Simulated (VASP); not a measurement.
OSZICAR of a VASP run on ZnTe (zinc blende):

OSZICAR:
```
       N       E                     dE             d eps       ncg     rms          rms(c)
DAV:   1     0.790977360395E+02    0.79098E+02   -0.84325E+03   754   0.143E+03
DAV:   2    -0.644586717575E+00   -0.79742E+02   -0.77357E+02   789   0.262E+02
DAV:   3    -0.527796261381E+01   -0.46334E+01   -0.46157E+01   989   0.627E+01
DAV:   4    -0.534324413814E+01   -0.65282E-01   -0.65268E-01   914   0.738E+00
DAV:   5    -0.534464535783E+01   -0.14012E-02   -0.14012E-02   940   0.875E-01    0.490E+00
DAV:   6    -0.517933149388E+01    0.16531E+00   -0.59701E-01   932   0.230E+01    0.382E+00
DAV:   7    -0.516924740747E+01    0.10084E-01   -0.11807E-01   854   0.403E+00    0.154E+00
DAV:   8    -0.516920607597E+01    0.41332E-04   -0.47228E-03   975   0.710E-01    0.391E-01
DAV:   9    -0.516942052619E+01   -0.21445E-03   -0.10442E-03   824   0.352E-01    0.134E-01
DAV:  10    -0.516943951580E+01   -0.18990E-04   -0.80445E-05   940   0.917E-02    0.101E-01
DAV:  11    -0.516949677935E+01   -0.57264E-04   -0.10182E-04   794   0.665E-02    0.484E-02
DAV:  12    -0.516949771049E+01   -0.93114E-06   -0.41822E-06   894   0.250E-02    0.185E-02
DAV:  13    -0.516949793827E+01   -0.22777E-06   -0.30017E-07   823   0.519E-03    0.147E-02
DAV:  14    -0.516949861595E+01   -0.67768E-06   -0.88473E-07   819   0.608E-03    0.145E-03
DAV:  15    -0.516949863553E+01   -0.19577E-07   -0.35325E-08   537   0.164E-03
   1 F= -.58663554E+01 E0= -.58663554E+01  d E =0.000000E+00
```

Q: Which electronic solver shows in the log?

A: It is blocked Davidson (ALGO = Normal, or the opening steps of other solvers). The INCAR had ALGO = Normal.

Q: Can the final energy be trusted as converged?

A: The calculation finished and met its thresholds. It stopped with EDIFF = 1E-7, NELM = 100 (PBE GGA with D3 dispersion (Becke-Johnson damping), plane waves, VASP's PBE PAW potentials (set 64)).

The compound is ZnTe in the zinc blende structure. It was relaxed first.
